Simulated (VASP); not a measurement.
Here is the system:

```
CELL_PARAMETERS angstrom
      0.00000     2.83625     2.83625
      2.83625     0.00000     2.83625
      2.83625     2.83625     0.00000
ATOMIC_POSITIONS crystal
  K  0.00000 0.00000 0.00000
  H  0.50000 0.50000 0.50000
```

These are HSE06 screened hybrid, VASP's PBE PAW potentials (set 64) (plane waves; VASP) values and carry that method's errors. Settings: 400 eV cut-off, 6×6×6 Γ-centred mesh, Gaussian smearing of 0.050 eV, potentials K_sv H.

Task: Give the energies of bands 5 to 8 at the high-symmetry points, in eV from the valence-band maximum.

Result: 
```json
[
 {"band": "5", "Γ": "-2.05", "X": "-0.42", "U": "-0.17", "L": "0.00", "W": "-0.13"},
 {"band": "6", "Γ": "9.23", "X": "6.47", "U": "6.24", "L": "4.52", "W": "6.51"},
 {"band": "7", "Γ": "9.23", "X": "6.74", "U": "6.49", "L": "8.56", "W": "6.51"},
 {"band": "8", "Γ": "9.23", "X": "10.92", "U": "9.66", "L": "8.56", "W": "8.31"}
]
```

The gap is direct, 4.52 eV, from the valence maximum at L to the conduction minimum at L.

The structure comes from a computed database's KH entry (Fm-3m); how it stands against other phases isn't given here. The cell was not relaxed at this level. The cell's shape comes from a PBE relaxation.
